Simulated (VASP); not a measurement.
Computed with PBE GGA with spin-orbit coupling, VASP's PBE PAW potentials (set 64) (plane waves; VASP).

VASP ran on this input.

**INCAR**
```
ALGO  =  Normal
EDIFF  =  1E-6
ENCUT  =  300
GGA  =  PE
GGA_COMPAT  =  F
ISIF  =  2
ISMEAR  =  0
LASPH  =  T
LCHARG  =  F
LMAXMIX  =  4
LNONCOLLINEAR  =  T
LORBIT  =  11
LREAL  =  F
LSORBIT  =  T
LWAVE  =  F
MAGMOM  =  6*0.0
NELM  =  100
PREC  =  Accurate
SIGMA  =  0.01
SYSTEM  =  NaBr
```

### KPOINTS
```
Automatic mesh
0
Gamma
5 5 5
0 0 0
```

### POSCAR
```
NaBr
2.9473250
  0.0000000000   1.0000000000   1.0000000000
  1.0000000000   0.0000000000   1.0000000000
  1.0000000000   1.0000000000   0.0000000000
Na Br
1 1
direct
  0.0000000000   0.0000000000   0.0000000000
  0.5000000000   0.5000000000   0.5000000000
```

POTCAR, in this order: Na_pv Br (PBE.64 set). Program: vasp_ncl.

What VASP printed:

OSZICAR:
```
       N       E                     dE             d eps       ncg     rms          rms(c)
DAV:   1     0.921496562479E+02    0.92150E+02   -0.52730E+03   496   0.845E+02
DAV:   2     0.924685521235E+00   -0.91225E+02   -0.88141E+02   546   0.259E+02
DAV:   3    -0.612312616922E+01   -0.70478E+01   -0.70175E+01   542   0.800E+01
DAV:   4    -0.624318453349E+01   -0.12006E+00   -0.12002E+00   502   0.119E+01
DAV:   5    -0.624526703686E+01   -0.20825E-02   -0.20824E-02   534   0.148E+00    0.174E+00
DAV:   6    -0.613478739897E+01    0.11048E+00   -0.16660E-01   494   0.276E+00    0.108E+00
DAV:   7    -0.612362364146E+01    0.11164E-01   -0.77045E-02   522   0.183E+00    0.716E-01
DAV:   8    -0.612585878047E+01   -0.22351E-02   -0.15218E-03   520   0.412E-01    0.421E-01
DAV:   9    -0.612735089296E+01   -0.14921E-02   -0.23769E-03   458   0.459E-01    0.880E-02
DAV:  10    -0.612734629383E+01    0.45991E-05   -0.37011E-05   530   0.524E-02    0.575E-02
DAV:  11    -0.612738346986E+01   -0.37176E-04   -0.75354E-05   470   0.795E-02    0.147E-02
DAV:  12    -0.612738222942E+01    0.12404E-05   -0.45490E-06   484   0.201E-02    0.575E-03
DAV:  13    -0.612738258477E+01   -0.35535E-06   -0.98983E-07   390   0.855E-03
   1 F= -.61273826E+01 E0= -.61273826E+01  d E =-.222831E-13  mag=     0.0000     0.0000     0.0000
```

File OUTCAR:
```
------------------------ aborting loop because EDIFF is reached ----------------------------------------
  FORCE on cell =-STRESS in cart. coord.  units (eV):
  Direction    XX          YY          ZZ          XY          YZ          ZX
  --------------------------------------------------------------------------------------
  Total        0.5154244      0.5154244      0.5154244      0.0000000      0.0000000     -0.0000000
  in kB       16.1272916     16.1272916     16.1272916      0.0000000      0.0000000     -0.0000000
  external PRESSURE =      16.1272916 kB  Pullay stress =       0.0000000 kB
  volume of cell :       51.21
      direct lattice vectors                 reciprocal lattice vectors
     0.000000000  2.947325000  2.947325000    -0.169645356  0.169645356  0.169645356
     2.947325000  0.000000000  2.947325000     0.169645356 -0.169645356  0.169645356
     2.947325000  2.947325000  0.000000000     0.169645356  0.169645356 -0.169645356
 POSITION                                       TOTAL-FORCE (eV/Angst)
 -----------------------------------------------------------------------------------
      0.00000      0.00000      0.00000         0.000000      0.000000     -0.000000
      2.94733      2.94733      2.94733        -0.000000     -0.000000      0.000000
 -----------------------------------------------------------------------------------
    total drift:                               -0.000000     -0.000000     -0.000000
  FREE ENERGIE OF THE ION-ELECTRON SYSTEM (eV)
  ---------------------------------------------------
  free  energy   TOTEN  =        -6.1273825848 eV

  energy  without entropy=       -6.1273825848  energy(sigma->0) =       -6.12738258

 total charge

# of ion       s       p       d       tot
------------------------------------------
    1        0.046   5.977   0.000   6.023
    2        1.599   3.315   0.002   4.916
--------------------------------------------------
tot          1.645   9.292   0.002  10.939

 magnetization (x)

# of ion       s       p       d       tot
------------------------------------------
    1        0.000   0.000   0.000   0.000
    2        0.000  -0.000   0.000  -0.000
--------------------------------------------------
tot          0.000  -0.000   0.000  -0.000

 magnetization (y)

# of ion       s       p       d       tot
------------------------------------------
    1        0.000   0.000   0.000   0.000
    2       -0.000  -0.000   0.000  -0.000
--------------------------------------------------
tot          0.000  -0.000   0.000  -0.000

 magnetization (z)

# of ion       s       p       d       tot
------------------------------------------
    1        0.000   0.000   0.000   0.000
    2       -0.000  -0.000   0.000  -0.000
--------------------------------------------------
tot         -0.000  -0.000   0.000  -0.000

 Ion:    1  E_soc:     -0.0007572

 Ion:    2  E_soc:     -0.0498694
```
(Selected blocks of OUTCAR.)

At this cut-off the stress carries a Pulay error, which pulls relaxed volumes low.

The structure comes from a computed database's NaBr entry; how it stands against other phases isn't given here. The cell was not relaxed at this level. The run is one of a series of settings (GGA_COMPAT = .FALSE., LNONCOLLINEAR = .TRUE., LSORBIT = .TRUE., MAGMOM = 0.0 0.0 0.0 0.0 0.0 0.0, program vasp_ncl against the base run), some of them coarse on purpose.
